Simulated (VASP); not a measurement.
# YNiC2 with rev-vdW-DF2 + U: from relaxation to properties, part 3 of 11

What structure and properties does rev-vdW-DF2 + U give YNiC2, and how near are they to the measured ones? The start is a computed cell from the Materials Project.

VASP 6.6.1, plane waves and PAW; the level of theory is named at each step.

Still holding for the runs below: A U on the itinerant d states of such a compound is hard to justify; it moves the bands at the Fermi level.

So far. Step 2 (Magnetic order: ferromagnetic): The moments fall under 0.1 μB, and the mesh shows no gap. Step 3 (Magnetic order: antiferromagnetic, q = (0, 0, 1/2)): The energy lies -0.0 meV an atom from the first pattern, a difference of sampling, since both runs hold the same state. The moments fall under 0.1 μB, and the mesh shows no gap.

### Step 4. Magnetic order: antiferromagnetic, q = (1/2, 1/2, 1/2)

Level of this step: rev-vdW-DF2, DFT+U (Ni d 5 eV), spin-polarised from an antiferromagnetic start; plane waves and PAW (Y_sv, Ni, C) (VASP).

Next, a pattern with opposite moments, which needs a doubled cell; q is given in the reciprocal vectors of the primitive cell.

INCAR reads:

```
SYSTEM = YNiC2
PREC = Accurate
ENCUT = 520
EDIFF = 1E-06
NELM = 100
ISMEAR = 0
SIGMA = 0.05
LREAL = .FALSE.
ALGO = Normal
GGA = MK
AGGAC = 0
LUSE_VDW = .TRUE.
PARAM1 = 0.1234
PARAM2 = 0.711357
ZAB_VDW = -1.8867
LASPH = .TRUE.
NBANDS = 41
ISPIN = 2
MAGMOM = 0 0 1 -1 0 0 0 0
LDAU = .TRUE.
LDAUTYPE = 2
LDAUL = -1 2 -1
LDAUU = 0 5 0
LDAUJ = 0 0 0
LDAUPRINT = 1
LMAXMIX = 4
LORBIT = 11
LWAVE = .FALSE.
LCHARG = .FALSE.
KPAR = 8
ISIF = 2
```

POSCAR reads:

```
YNiC2
1.0
    0.0000000000      4.4855916200      0.0000000000
   -3.6105177600     -2.2427958100     -2.9912346600
   -3.6105177600     -2.2427958100      2.9912346600
Y Ni C
2 2 4
Direct
    0.0000000000      0.9968635300      0.0031364700
    0.5000000000      0.4968635300      0.5031364700
    0.7500000000      0.1365679100      0.3634320900
    0.2500000000      0.6365679100      0.8634320900
    0.9026246600      0.4467842800      0.0532157200
    0.4026246600      0.9467842800      0.5532157200
    0.5973753400      0.4467842800      0.0532157200
    0.0973753400      0.9467842800      0.5532157200
```

KPOINTS reads:

```
Automatic mesh
0
Gamma
6 6 6
0 0 0
```

PAW data sets: Y_sv, Ni and C (PBE family, release 64).

The run is started by

```console
mpirun -np 8 vasp_std
```

The log of the run:

```text
[banner, memory and clock lines left out]
running    8 mpi-ranks, on    1 nodes
 distrk:  each k-point on    1 cores,    8 groups
 distr:  one band on    1 cores,    1 groups

 POSCAR found type information on POSCAR Y NiC
 POSCAR found :  3 types and       8 ions
 [... a notice as in an earlier step ...]

 [... a notice as in an earlier step ...]

 [... a notice as in an earlier step ...]

 LDA part: xc-table for (Slater+PW92), standard interpolation
 POSCAR, INCAR and KPOINTS ok, starting setup
 FFT: planning ... GRIDC
 FFT: planning ... GRID_SOFT
 FFT: planning ... GRID
 WAVECAR not read
 entering main loop
       N       E                     dE             d eps       ncg     rms          rms(c)
DAV:   1     0.485636532917E+03    0.48564E+03   -0.27030E+04  7544   0.159E+03
DAV:   2     0.498319794030E+01   -0.48065E+03   -0.45506E+03  7746   0.401E+02
DAV:   3    -0.508974993184E+02   -0.55881E+02   -0.53885E+02  9919   0.135E+02
DAV:   4    -0.544120802756E+02   -0.35146E+01   -0.34762E+01 10493   0.296E+01
DAV:   5    -0.546161263237E+02   -0.20405E+00   -0.20375E+00 11495   0.651E+00    0.473E+01
DAV:   6    -0.537255930256E+02    0.89053E+00   -0.87180E+01 10413   0.117E+02    0.388E+01
DAV:   7    -0.453420582733E+02    0.83835E+01   -0.44349E+01 10153   0.104E+02    0.285E+01
DAV:   8    -0.456605353984E+02   -0.31848E+00   -0.79815E+00 11823   0.134E+01    0.204E+01
DAV:   9    -0.455623633869E+02    0.98172E-01   -0.14006E+00 10279   0.146E+01    0.457E+00
DAV:  10    -0.455615032650E+02    0.86012E-03   -0.31112E-01 10392   0.805E+00    0.208E+00
DAV:  11    -0.455646960588E+02   -0.31928E-02   -0.26037E-02 10760   0.101E+00    0.104E+00
DAV:  12    -0.455649430026E+02   -0.24694E-03   -0.62157E-03  9568   0.107E+00    0.284E-01
DAV:  13    -0.455649940170E+02   -0.51014E-04   -0.17992E-03 11183   0.391E-01    0.226E-01
DAV:  14    -0.455650322095E+02   -0.38193E-04   -0.21202E-04 11326   0.161E-01    0.109E-01
DAV:  15    -0.455650400553E+02   -0.78458E-05   -0.31089E-05 11736   0.413E-02    0.246E-02
DAV:  16    -0.455650438966E+02   -0.38413E-05   -0.15285E-05 10428   0.427E-02    0.123E-02
DAV:  17    -0.455650448180E+02   -0.92140E-06   -0.25798E-06  7936   0.111E-02
   1 F= -.45565045E+02 E0= -.45563758E+02  d E =-.257452E-02  mag=    -0.0000
```

It took 3.7 min on 8 MPI ranks of AMD EPYC 7R43, shared host; peak memory 5.8 GiB; 29 min of CPU time.

From OUTCAR (step 4):

```text
  LATTYP: Found a body centered orthorhombic cell.
 ALAT       =     4.4855916200
 B/A-ratio  =     1.3337079759
 C/A-ratio  =     1.6098290107

The static configuration has the point symmetry C_2v.

 Found     46 irreducible k-points:

   k-points           NKPTS =     46   k-points in BZ     NKDIM =     46   number of bands    NBANDS=     41

   dimension x,y,z NGX =    36 NGY =   40 NGZ =   40
   dimension x,y,z NGXF=    72 NGYF=   80 NGZF=   80

   ENCUT  =  520.0 eV  38.22 Ry    6.18 a.u.   8.34  9.66  9.66*2*pi/ulx,y,z

   NELECT =      58.0000    total number of electrons

atom =   3  type =  2  l = 2

 onsite density matrix

spin component  1

  0.8857 -0.0000 -0.0000  0.0000 -0.0000
 -0.0000  0.7602  0.0000 -0.0000  0.0000
 -0.0000  0.0000  0.8993 -0.0000  0.0185
  0.0000 -0.0000 -0.0000  0.9350  0.0000
 -0.0000  0.0000  0.0185  0.0000  0.8915

spin component  2

 occupancies and eigenvectors

  o =  0.7602  v =  0.0000  1.0000  0.0000  0.0000 -0.0000  0.0000  0.0000  0.0000  0.0000  0.0000      0.0000  0.0000  0.0000  0.0000  0.0000  0.0000  0.0000  0.0000  0.0000  0.0000
  o =  0.7602  v =  0.0000  0.0000  0.0000  0.0000  0.0000  0.0000  1.0000 -0.0000 -0.0000  0.0000      0.0000  0.0000  0.0000  0.0000  0.0000  0.0000  0.0000  0.0000  0.0000  0.0000
  o =  0.8765  v =  0.0000  0.0000 -0.6302 -0.0000  0.7764  0.0000  0.0000  0.0000  0.0000  0.0000      0.0000  0.0000  0.0000  0.0000  0.0000  0.0000  0.0000  0.0000  0.0000  0.0000
  o =  0.8765  v =  0.0000  0.0000  0.0000  0.0000  0.0000  0.0000 -0.0000 -0.6302 -0.0000  0.7764      0.0000  0.0000  0.0000  0.0000  0.0000  0.0000  0.0000  0.0000  0.0000  0.0000
  o =  0.8857  v =  1.0000  0.0000  0.0000  0.0000  0.0000  0.0000  0.0000  0.0000  0.0000  0.0000      0.0000  0.0000  0.0000  0.0000  0.0000  0.0000  0.0000  0.0000  0.0000  0.0000
  o =  0.8857  v =  0.0000  0.0000  0.0000  0.0000  0.0000  1.0000  0.0000  0.0000  0.0000  0.0000      0.0000  0.0000  0.0000  0.0000  0.0000  0.0000  0.0000  0.0000  0.0000  0.0000
  o =  0.9143  v =  0.0000 -0.0000  0.7764  0.0000  0.6302  0.0000  0.0000  0.0000  0.0000  0.0000      0.0000  0.0000  0.0000  0.0000  0.0000  0.0000  0.0000  0.0000  0.0000  0.0000
  o =  0.9143  v =  0.0000  0.0000  0.0000  0.0000  0.0000  0.0000  0.0000  0.7764 -0.0000  0.6302      0.0000  0.0000  0.0000  0.0000  0.0000  0.0000  0.0000  0.0000  0.0000  0.0000
  o =  0.9350  v =  0.0000 -0.0000 -0.0000  1.0000 -0.0000  0.0000  0.0000  0.0000  0.0000  0.0000      0.0000  0.0000  0.0000  0.0000  0.0000  0.0000  0.0000  0.0000  0.0000  0.0000
  o =  0.9350  v =  0.0000  0.0000  0.0000  0.0000  0.0000  0.0000  0.0000  0.0000  1.0000  0.0000      0.0000  0.0000  0.0000  0.0000  0.0000  0.0000  0.0000  0.0000  0.0000  0.0000

atom =   4  type =  2  l = 2

 onsite density matrix

spin component  1

  0.8857 -0.0000 -0.0000  0.0000 -0.0000
 -0.0000  0.7602  0.0000 -0.0000 -0.0000
 -0.0000  0.0000  0.8993 -0.0000  0.0185
  0.0000 -0.0000 -0.0000  0.9350  0.0000
 -0.0000 -0.0000  0.0185  0.0000  0.8915

spin component  2

 occupancies and eigenvectors

  o =  0.7602  v =  0.0000  0.0000  0.0000  0.0000  0.0000  0.0000  1.0000  0.0000 -0.0000 -0.0000      0.0000  0.0000  0.0000  0.0000  0.0000  0.0000  0.0000  0.0000  0.0000  0.0000
  o =  0.7602  v =  0.0000  1.0000  0.0000 -0.0000 -0.0000  0.0000  0.0000  0.0000  0.0000  0.0000      0.0000  0.0000  0.0000  0.0000  0.0000  0.0000  0.0000  0.0000  0.0000  0.0000
  o =  0.8765  v =  0.0000  0.0000  0.0000  0.0000  0.0000  0.0000  0.0000 -0.6302  0.0000  0.7764      0.0000  0.0000  0.0000  0.0000  0.0000  0.0000  0.0000  0.0000  0.0000  0.0000
  o =  0.8765  v =  0.0000  0.0000 -0.6302  0.0000  0.7764  0.0000  0.0000  0.0000  0.0000  0.0000      0.0000  0.0000  0.0000  0.0000  0.0000  0.0000  0.0000  0.0000  0.0000  0.0000
  o =  0.8857  v =  0.0000  0.0000  0.0000  0.0000  0.0000  1.0000  0.0000  0.0000  0.0000  0.0000      0.0000  0.0000  0.0000  0.0000  0.0000  0.0000  0.0000  0.0000  0.0000  0.0000
  o =  0.8857  v =  1.0000  0.0000  0.0000  0.0000  0.0000  0.0000  0.0000  0.0000  0.0000  0.0000      0.0000  0.0000  0.0000  0.0000  0.0000  0.0000  0.0000  0.0000  0.0000  0.0000
  o =  0.9143  v =  0.0000  0.0000  0.0000  0.0000  0.0000  0.0000 -0.0000  0.7764 -0.0000  0.6302      0.0000  0.0000  0.0000  0.0000  0.0000  0.0000  0.0000  0.0000  0.0000  0.0000
  o =  0.9143  v =  0.0000 -0.0000  0.7764 -0.0000  0.6302  0.0000  0.0000  0.0000  0.0000  0.0000      0.0000  0.0000  0.0000  0.0000  0.0000  0.0000  0.0000  0.0000  0.0000  0.0000
  o =  0.9350  v =  0.0000  0.0000  0.0000  0.0000  0.0000  0.0000  0.0000  0.0000  1.0000 -0.0000      0.0000  0.0000  0.0000  0.0000  0.0000  0.0000  0.0000  0.0000  0.0000  0.0000
  o =  0.9350  v =  0.0000  0.0000  0.0000  1.0000  0.0000  0.0000  0.0000  0.0000  0.0000  0.0000      0.0000  0.0000  0.0000  0.0000  0.0000  0.0000  0.0000  0.0000  0.0000  0.0000

 E-fermi :   6.6248

 spin component 1
 k-point     1 :       0.0000    0.0000    0.0000
  band No.  band energies     occupation
    ...
     25       4.4107      1.00000
     26       4.4985      1.00000
     27       4.7709      1.00000
     28       5.1283      1.00000
     29       6.1219      1.00000
     30       6.9957      0.00000
     31       7.2311      0.00000
     32       8.4906      0.00000
     33       8.6018      0.00000
     34      10.2140      0.00000
    ...

 k-point     2 :       0.1667    0.0000    0.0000
  band No.  band energies     occupation
    ...
     25       4.0920      1.00000
     26       4.1836      1.00000
     27       4.5587      1.00000
     28       5.1415      1.00000
     29       6.3617      1.00000
     30       7.1676      0.00000
     31       7.7407      0.00000
     32       8.1874      0.00000
     33       8.3633      0.00000
     34      10.0744      0.00000
    ...

 k-point     3 :       0.3333    0.0000    0.0000
  band No.  band energies     occupation
    ...
     25       4.0746      1.00000
     26       4.0973      1.00000
     27       4.5494      1.00000
     28       5.1632      1.00000
     29       6.4283      1.00000
     30       7.0346      0.00000
     31       7.9220      0.00000
     32       8.6230      0.00000
     33       8.6233      0.00000
     34       9.9297      0.00000
    ...

 k-point     4 :       0.5000   -0.0000   -0.0000
  band No.  band energies     occupation
    ...
     26       4.3233      1.00000
     27       4.9018      1.00000
     28       4.9018      1.00000
     29       6.4083      1.00000
     30       6.4083      1.00000
     31       8.6872      0.00000
     32       8.6872      0.00000
     33       9.4744      0.00000
     34       9.4744      0.00000
     35      10.3785      0.00000
    ...

Total vdW correction in eV:      7.8825934

  Total       -2.7351460     -1.7288437     -2.2755930      0.0000000      0.0000000      0.0000000
  in kB      -45.2294592    -28.5888456    -37.6301091      0.0000000      0.0000000      0.0000000
  external PRESSURE =     -37.1494713 kB  Pullay stress =       0.0000000 kB

  energy-cutoff  :      520.00
  volume of cell :       96.89
      direct lattice vectors                 reciprocal lattice vectors
     0.000000000  4.485591620  0.000000000    -0.138484293  0.222936033  0.000000000
    -3.610517760 -2.242795810 -2.991234660    -0.138484293  0.000000000 -0.167155057
    -3.610517760 -2.242795810  2.991234660    -0.138484293  0.000000000  0.167155057

 POSITION                                       TOTAL-FORCE (eV/Angst)
 -----------------------------------------------------------------------------------
     -3.61052     -2.24280     -2.97247         0.000000      0.000000     -0.021591
     -3.61052      0.00000      0.01876         0.000000      0.000000     -0.021591
     -1.80526      2.24280      0.67860         0.000000      0.000000     -0.196166
     -5.41578     -2.24280      0.67860         0.000000      0.000000     -0.196166
     -1.80526      2.92741     -1.17726         0.000000     -0.001609      0.108879
     -5.41578     -1.55818     -1.17726         0.000000     -0.001609      0.108879
     -1.80526      1.55818     -1.17726         0.000000      0.001609      0.108879
     -5.41578     -2.92741     -1.17726         0.000000      0.001609      0.108879
 -----------------------------------------------------------------------------------
    total drift:                               -0.000000      0.000000      0.000615

  FREE ENERGIE OF THE ION-ELECTRON SYSTEM (eV)
  ---------------------------------------------------
  free  energy   TOTEN  =       -45.5650448180 eV

  energy  without entropy=      -45.5624702938  energy(sigma->0) =      -45.56375756

Total vdW correction in eV:      7.8826875

 total charge
# of ion       s       p       d       f       tot
--------------------------------------------------
    1        2.169   6.406   1.018   0.066   9.661
    2        2.169   6.406   1.018   0.066   9.661
    3        0.509   0.693   8.704   0.000   9.905
    4        0.509   0.693   8.704   0.000   9.905
    5        0.870   1.593   0.000   0.000   2.463
    6        0.870   1.593   0.000   0.000   2.463
    7        0.870   1.593   0.000   0.000   2.463
    8        0.870   1.593   0.000   0.000   2.463
--------------------------------------------------
tot          8.838  20.569  19.444   0.133  48.983

 magnetization (x)
# of ion       s       p       d       f       tot
--------------------------------------------------
    1        0.000   0.000   0.000   0.000   0.000
    2        0.000   0.000   0.000   0.000   0.000
    3       -0.000  -0.000   0.000   0.000   0.000
    4        0.000   0.000  -0.000   0.000  -0.000
    5        0.000   0.000   0.000   0.000   0.000
    6       -0.000  -0.000   0.000   0.000  -0.000
    7        0.000   0.000   0.000   0.000   0.000
    8       -0.000  -0.000   0.000   0.000  -0.000
--------------------------------------------------
tot          0.000   0.000   0.000   0.000   0.000

[... 1 part as in an earlier step ...]

[... 6 further parts left out ...]
```

This step gave:

```yaml
irreducible_k_points: 46
symmetry_operations: 4
free_energy_toten: -45.57 eV
energy_at_zero_smearing: -45.56 eV
fermi_energy: 6.625 eV
pressure: -3.715 GPa
```

Force by atom:

```csv
atom,x (eV/Å),y (eV/Å),z (eV/Å),size
Y1,0.000,0.000,-0.022,0.022
Y2,0.000,0.000,-0.022,0.022
Ni3,0.000,0.000,-0.196,0.196
Ni4,0.000,0.000,-0.196,0.196
C5,0.000,-0.002,0.109,0.109
C6,0.000,-0.002,0.109,0.109
C7,0.000,0.002,0.109,0.109
C8,0.000,0.002,0.109,0.109
```

The energy lies -1.4 meV an atom from the first pattern, a difference of sampling, since both runs hold the same state. The moments fall under 0.1 μB, and the mesh shows no gap.

[end of part 3 of 11]

[Lines on the potential files, build, host, timing and source positions are cut from VASP's logs without a mark.]

[Logs are printed without paths, hosts, clocks, repeated set-up lines and the standing remarks that a program may print on its own settings, such as how far it seeks lower states.]

[Hosts, paths, dates, database ids (printed as entryN), source tags and the programs' standing remarks are cut or masked in the printed files.]

[A measured line is paired with the nearest computed mode of its activity, which favours agreement.]

[In band tables of VASP the shares of atoms and orbitals are scaled to a sum of 1 inside the atoms' spheres.]
